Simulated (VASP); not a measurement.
Input:

```
CELL_PARAMETERS angstrom
      0.00000     9.54072     9.54072
      9.54072     0.00000     9.54072
      9.54072     9.54072     0.00000
ATOMIC_POSITIONS crystal
  Mg 0.08333 0.08333 0.08333
  Mg 0.25000 0.25000 0.25000
  Mg 0.08333 0.08333 0.41667
  Mg 0.25314 0.25050 0.58057
  Mg 0.08333 0.08333 0.75000
  Mg 0.24974 0.24940 0.91507
  Mg 0.08333 0.41667 0.08333
  Mg 0.25000 0.58333 0.25000
  Mg 0.08333 0.41667 0.41667
  Mg 0.25669 0.58163 0.58136
  Mg 0.08100 0.41555 0.75338
  Mg 0.25000 0.58333 0.91667
  Mg 0.08333 0.75000 0.08333
  Mg 0.25000 0.91667 0.25000
  Mg 0.08333 0.75000 0.41667
  Mg 0.25000 0.91667 0.58333
  Mg 0.08333 0.75000 0.75000
  Mg 0.25000 0.91667 0.91667
  Mg 0.41667 0.08333 0.08333
  Mg 0.58333 0.25000 0.25000
  Mg 0.41667 0.08333 0.41667
  Mg 0.58301 0.24676 0.58270
  Mg 0.41581 0.08598 0.74902
  Mg 0.58333 0.25000 0.91667
  Mg 0.41667 0.41667 0.08333
  Mg 0.58333 0.58333 0.25000
  Mg 0.41538 0.42063 0.41502
  Mg 0.58333 0.58333 0.58333
  Mg 0.41611 0.41498 0.74854
  Mg 0.58333 0.58333 0.91667
  Mg 0.41667 0.75000 0.08333
  Mg 0.58333 0.91667 0.25000
  Mg 0.41667 0.75000 0.41667
  Mg 0.58333 0.91667 0.58333
  Mg 0.41667 0.75000 0.75000
  Mg 0.58333 0.91667 0.91667
  Mg 0.75000 0.08333 0.08333
  Mg 0.91667 0.25000 0.25000
  Mg 0.75000 0.08333 0.41667
  Mg 0.91667 0.25000 0.58333
  Mg 0.75000 0.08333 0.75000
  Mg 0.91667 0.25000 0.91667
  Mg 0.75000 0.41667 0.08333
  Mg 0.91667 0.58333 0.25000
  Mg 0.75000 0.41667 0.41667
  Mg 0.91667 0.58333 0.58333
  Mg 0.75000 0.41667 0.75000
  Mg 0.91667 0.58333 0.91667
  Mg 0.75000 0.75000 0.08333
  Mg 0.91667 0.91667 0.25000
  Mg 0.75000 0.75000 0.41667
  Mg 0.91667 0.91667 0.58333
  Mg 0.75000 0.75000 0.75000
  Mg 0.91667 0.91667 0.91667
  Si 0.00000 0.00000 0.00000
  Si 0.00000 0.00000 0.33333
  Si 0.00000 0.00000 0.66667
  Si 0.00000 0.33333 0.00000
  Si 0.00000 0.33333 0.33333
  Si 0.00000 0.33333 0.66667
  Si 0.00000 0.66667 0.00000
  Si 0.00000 0.66667 0.33333
  Si 0.00000 0.66667 0.66667
  Si 0.33333 0.00000 0.00000
  Si 0.33333 0.00000 0.33333
  Si 0.33333 0.00000 0.66667
  Si 0.33333 0.33333 0.00000
  Si 0.33333 0.33333 0.33333
  Si 0.33333 0.66667 0.00000
  Si 0.33333 0.66667 0.33333
  Si 0.33333 0.66667 0.66667
  Si 0.66667 0.00000 0.00000
  Si 0.66667 0.00000 0.33333
  Si 0.66667 0.00000 0.66667
  Si 0.66667 0.33333 0.00000
  Si 0.66667 0.33333 0.33333
  Si 0.66667 0.33333 0.66667
  Si 0.66667 0.66667 0.00000
  Si 0.66667 0.66667 0.33333
  Si 0.66667 0.66667 0.66667
```
Cell charge -1.

All values below come from PBE GGA, VASP's PBE PAW potentials (set 64) (plane waves; VASP). Settings: PREC = Normal, LREAL = Auto, ISYM = 0, NELECT = 213.0, EDIFF = 1E-5, 400 eV cut-off, 1×1×1 Γ-centred mesh, Gaussian smearing of 0.050 eV, potentials Mg Si. The cell's moment is fixed (NUPDOWN = 1).

The cell is charged, with a uniform compensating background. The supercell is sampled at Γ alone, which is coarse: total energies, pressure and levels can be off, energies of defects by several tenths of an eV. The run has a spin-polarised start.

The ions are relaxed. Predict the relaxed structure.

```
CELL_PARAMETERS angstrom
      0.00000     9.54072     9.54072
      9.54072     0.00000     9.54072
      9.54072     9.54072     0.00000
ATOMIC_POSITIONS crystal
  Mg 0.08170 0.08167 0.08508
  Mg 0.24808 0.24815 0.25178
  Mg 0.08313 0.08329 0.41687
  Mg 0.24627 0.24655 0.57951
  Mg 0.08207 0.08181 0.75130
  Mg 0.24576 0.24625 0.92832
  Mg 0.08172 0.41810 0.08491
  Mg 0.24843 0.58529 0.24802
  Mg 0.08185 0.41810 0.41504
  Mg 0.24613 0.59460 0.57939
  Mg 0.07170 0.42054 0.75386
  Mg 0.24891 0.58461 0.91795
  Mg 0.08333 0.75011 0.08314
  Mg 0.24801 0.91884 0.25177
  Mg 0.08203 0.75157 0.41515
  Mg 0.24811 0.91867 0.58139
  Mg 0.08223 0.75149 0.75128
  Mg 0.24861 0.91506 0.91809
  Mg 0.41810 0.08181 0.08476
  Mg 0.58489 0.24847 0.24820
  Mg 0.41814 0.08188 0.41499
  Mg 0.59489 0.24620 0.57908
  Mg 0.42058 0.07179 0.75386
  Mg 0.58477 0.24865 0.91809
  Mg 0.41861 0.41864 0.08117
  Mg 0.58504 0.58523 0.24807
  Mg 0.42093 0.42091 0.40392
  Mg 0.58491 0.58452 0.58214
  Mg 0.42045 0.42006 0.75360
  Mg 0.58332 0.58319 0.91669
  Mg 0.41868 0.74816 0.08116
  Mg 0.58343 0.91683 0.24977
  Mg 0.41816 0.75191 0.41505
  Mg 0.58482 0.91500 0.58196
  Mg 0.41866 0.74813 0.75188
  Mg 0.58482 0.91502 0.91819
  Mg 0.75000 0.08331 0.08329
  Mg 0.91852 0.24808 0.25201
  Mg 0.75190 0.08150 0.41504
  Mg 0.91860 0.24802 0.58142
  Mg 0.75165 0.08159 0.75128
  Mg 0.91496 0.24839 0.91830
  Mg 0.74807 0.41859 0.08131
  Mg 0.91673 0.58321 0.25000
  Mg 0.75159 0.41796 0.41512
  Mg 0.91522 0.58476 0.58179
  Mg 0.74825 0.41845 0.75177
  Mg 0.91507 0.58483 0.91840
  Mg 0.75010 0.75013 0.08317
  Mg 0.91682 0.91657 0.24992
  Mg 0.75001 0.74998 0.41677
  Mg 0.91874 0.91838 0.58147
  Mg 0.74845 0.74779 0.75186
  Mg 0.91678 0.91673 0.91654
  Si 0.99963 0.99953 0.00035
  Si 0.99997 0.99989 0.33340
  Si 0.00003 0.99994 0.66683
  Si 0.00005 0.33322 0.99979
  Si 0.99990 0.33327 0.33348
  Si 0.00046 0.33321 0.66670
  Si 0.99973 0.66721 0.00028
  Si 0.99952 0.66721 0.33290
  Si 0.00081 0.66592 0.66676
  Si 0.33318 0.00046 0.99950
  Si 0.33323 0.00033 0.33320
  Si 0.33334 0.00059 0.66651
  Si 0.33323 0.33320 0.99938
  Si 0.33328 0.33356 0.33336
  Si 0.33321 0.66681 0.99978
  Si 0.33347 0.66680 0.33327
  Si 0.33378 0.66595 0.66654
  Si 0.66719 0.99970 0.00030
  Si 0.66723 0.99958 0.33276
  Si 0.66637 0.00016 0.66658
  Si 0.66675 0.33321 0.99980
  Si 0.66639 0.33332 0.33336
  Si 0.66625 0.33291 0.66655
  Si 0.66690 0.66665 0.99972
  Si 0.66732 0.66708 0.33288
  Si 0.66689 0.66639 0.66679
```
Cell charge -1. The cell ends with 1.00 μB, on the first 30 sites 0.01 0.01 0.01 0.00 0.01 0.00 0.01 0.01 0.01 0.00 0.00 0.01 0.00 0.01 0.01 0.01 0.01 0.01 0.01 0.01 0.01 0.00 0.00 0.01 0.01 0.01 0.00 0.01 0.00 0.01 μB.

How much energy does the relaxation gain?

The energy (σ→0) changes by -5.1 meV/atom, in 8 ionic steps.

The cell is a supercell of antifluorite Mg2Si, the compound's usual phase, with one silicon atom missing (vac_Si), charge -1. The small, even moments on the Mg sites show that the unpaired electron is spread through the cell, not held on the Mg atoms around the vacancy.
